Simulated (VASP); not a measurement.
Level of theory: PBE GGA, VASP's PBE PAW potentials (set 64) (plane waves; VASP 6.6.1).

VASP input:

INCAR:
```
# general
SYSTEM  = Te2Pt
PREC    = Accurate
ENCUT   = 300
LREAL   = F
LASPH   = T

# electronic loop
EDIFF   = 1E-6
NELM    = 100
ALGO    = Normal
LMAXMIX = 6

# smearing
ISMEAR  = 0
SIGMA   = 0.1

# functional
GGA     = PE

# ions
ISIF    = 2

# output
LWAVE   = F
LCHARG  = F
```

**KPOINTS**
```
kpoints
0
Gamma
 8 8 1
```

POSCAR:
```
Te2Pt
1
    3.9882800000     0.0000000000     0.0000000000
   -1.9941400000     3.4539520000     0.0000000000
    0.0000000000     0.0000000000    17.2632730000
Pt Te
1 2
Direct
  0.0000000000   0.0000000000   0.5000000000
  0.3333330000   0.6666670000   0.5945150000
  0.6666670000   0.3333330000   0.4054850000
```

POTCAR, in this order: Pt Te (PBE.64 set). Program: vasp_std.

Output

### OUTCAR
```
 ion  position               nearest neighbor table
   1  0.000  0.000  0.500-   2 2.82   3 2.82   3 2.82   2 2.82   3 2.82   2 2.82
   2  0.333  0.667  0.595-   1 2.82   1 2.82   1 2.82
   3  0.667  0.333  0.405-   1 2.82   1 2.82   1 2.82
  LATTYP: Found a hexagonal cell.
 ALAT       =     3.9882800000
 C/A-ratio  =     4.3285007572
 Subroutine PRICEL returns:
 Original cell was already a primitive cell.
 Subroutine GETGRP returns: Found 12 space group operations
The static configuration has the point symmetry D_3d.
The dynamic configuration has the point symmetry D_3d.
 Subroutine INISYM returns: Found 12 space group operations
 Subroutine IBZKPT returns following result:
 Found     10 irreducible k-points:

 Following reciprocal coordinates:
            Coordinates               Weight
  0.000000  0.000000  0.000000      1.000000
  0.125000  0.000000  0.000000      6.000000
  0.250000  0.000000  0.000000      6.000000
  0.375000  0.000000  0.000000      6.000000
  0.500000  0.000000  0.000000      3.000000
  0.125000  0.125000  0.000000      6.000000
  0.250000  0.125000  0.000000     12.000000
...
```

**OSZICAR**
```
       N       E                     dE             d eps       ncg     rms          rms(c)
DAV:   1     0.121413023596E+03    0.12141E+03   -0.57636E+03   300   0.712E+02
DAV:   2    -0.237413667856E+01   -0.12379E+03   -0.11961E+03   451   0.151E+02
DAV:   3    -0.133038914710E+02   -0.10930E+02   -0.10841E+02   377   0.549E+01
DAV:   4    -0.135307325930E+02   -0.22684E+00   -0.22671E+00   449   0.890E+00
DAV:   5    -0.135324939590E+02   -0.17614E-02   -0.17613E-02   459   0.824E-01    0.946E+00
DAV:   6    -0.132399046172E+02    0.29259E+00   -0.28508E+00   314   0.159E+01    0.626E+00
DAV:   7    -0.130844322610E+02    0.15547E+00   -0.94688E-01   335   0.993E+00    0.277E+00
DAV:   8    -0.130405348830E+02    0.43897E-01   -0.10852E-01   398   0.299E+00    0.843E-01
DAV:   9    -0.130381423095E+02    0.23926E-02   -0.26963E-02   391   0.145E+00    0.359E-01
DAV:  10    -0.130378514041E+02    0.29091E-03   -0.35933E-03   405   0.503E-01    0.994E-02
DAV:  11    -0.130378287857E+02    0.22618E-04   -0.11682E-04   426   0.656E-02    0.788E-02
DAV:  12    -0.130378103236E+02    0.18462E-04   -0.36693E-05   398   0.358E-02    0.291E-02
DAV:  13    -0.130378048167E+02    0.55069E-05   -0.61657E-05   391   0.391E-02    0.151E-02
DAV:  14    -0.130378316339E+02   -0.26817E-04   -0.85656E-06   342   0.149E-02    0.948E-03
DAV:  15    -0.130378542415E+02   -0.22608E-04   -0.11341E-05   335   0.174E-02    0.849E-03
DAV:  16    -0.130378666567E+02   -0.12415E-04   -0.37254E-06   321   0.917E-03    0.375E-03
DAV:  17    -0.130378927106E+02   -0.26054E-04   -0.20593E-06   283   0.931E-03    0.396E-03
DAV:  18    -0.130379101027E+02   -0.17392E-04   -0.43169E-07   283   0.321E-03    0.204E-03
DAV:  19    -0.130379146692E+02   -0.45666E-05   -0.13628E-07   297   0.263E-03    0.989E-04
DAV:  20    -0.130379178422E+02   -0.31729E-05   -0.15902E-07   276   0.174E-03    0.385E-04
DAV:  21    -0.130379179977E+02   -0.15554E-06   -0.80848E-09   339   0.497E-04
   1 F= -.13037918E+02 E0= -.13034433E+02  d E =-.696992E-02
```

File OUTCAR:
```
------------------------ aborting loop because EDIFF is reached ----------------------------------------
  FORCE on cell =-STRESS in cart. coord.  units (eV):
  Direction    XX          YY          ZZ          XY          YZ          ZX
  --------------------------------------------------------------------------------------
  Total       -3.3134108     -3.3134112     -5.9706754     -0.0000000      0.0000000     -0.0000000
  in kB      -22.3234230    -22.3234256    -40.2261961     -0.0000000      0.0000000     -0.0000000
  external PRESSURE =     -28.2910149 kB  Pullay stress =       0.0000000 kB
  volume of cell :      237.81
      direct lattice vectors                 reciprocal lattice vectors
     3.988280000  0.000000000  0.000000000     0.250734653  0.144761711  0.000000000
    -1.994140000  3.453952000  0.000000000     0.000000000  0.289523421  0.000000000
     0.000000000  0.000000000 17.263273000     0.000000000  0.000000000  0.057926443
  FREE ENERGIE OF THE ION-ELECTRON SYSTEM (eV)
  ---------------------------------------------------
  free  energy   TOTEN  =       -13.0379179977 eV

  energy  without entropy=      -13.0309480768  energy(sigma->0) =      -13.03443304
```
(Selected blocks of OUTCAR.)

At this cut-off the stress carries a Pulay error, which pulls relaxed volumes low. The cell holds a wide vacuum, so values per volume refer to the whole cell.

The cell is a sheet with vacuum, built from a generated structure.
